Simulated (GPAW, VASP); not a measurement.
VASP ran on this input.

**KPOINTS**
```
Automatic mesh
0
Gamma
13 13 7
0 0 0
```

INCAR:
```
SYSTEM = Ti
PREC = Accurate
ENCUT = 300
EDIFF = 1E-6
NELM = 100
ALGO = Normal
LREAL = .FALSE.
LASPH = .TRUE.
ISMEAR = -1
SIGMA = 0.1
GGA = PE
LMAXMIX = 4
LWAVE = .FALSE.
LCHARG = .FALSE.
ISIF = 2
```

**POSCAR**
```
Ti
1
    1.4750000000    -2.5547750000     0.0000000000
    1.4750000000     2.5547750000     0.0000000000
    0.0000000000     0.0000000000     4.6800000000
Ti
2
Direct
  0.3357720000   0.6719480000   0.2577240000
  0.6642280000   0.3280520000   0.7422760000
```

POTCAR, in this order: Ti_sv (PBE.64 set). Program: vasp_std.

### Question
Translate it to GPAW.

### Answer
One input that does it (PBE, GPAW PAW datasets PBE (gpaw-data 1.0.1)):
```
from ase import Atoms
from ase.units import GPa
from gpaw import GPAW

atoms = Atoms(['Ti', 'Ti'],
              cell=[[1.475000, -2.554775, 0.000000],
                    [1.475000, 2.554775, 0.000000],
                    [0.000000, 0.000000, 4.680000]],
              scaled_positions=[[0.335772, 0.671948, 0.257724],
                                [0.664228, 0.328052, 0.742276]],
              pbc=True)

calc = GPAW(mode={'name': 'pw', 'ecut': 850},
            xc='PBE',
            kpts=(13, 13, 7),
            occupations={'name': 'fermi-dirac', 'width': 0.1},
            nbands=-8,
            convergence={'forces': 0.001},
            symmetry={'symmorphic': False, 'tolerance': 0.0005},
            maxiter=150)

atoms.calc = calc

energy = atoms.get_potential_energy()
print('Energy (eV):', round(energy, 6))
forces = atoms.get_forces()
print('Forces (eV/Ang):')
print(forces.round(5))
stress = atoms.get_stress()
print('Stress (GPa, Voigt):', (stress / GPa).round(4))
```
Both are inputs of real runs that ended normally. What can't carry over is the choice of potentials or basis and its cut-off, and each code's defaults.

The structure is a typed Ti crystal (P6_3/mmc). The cell was not relaxed at this level, atoms are displaced from their ideal sites, and it may have been scaled.
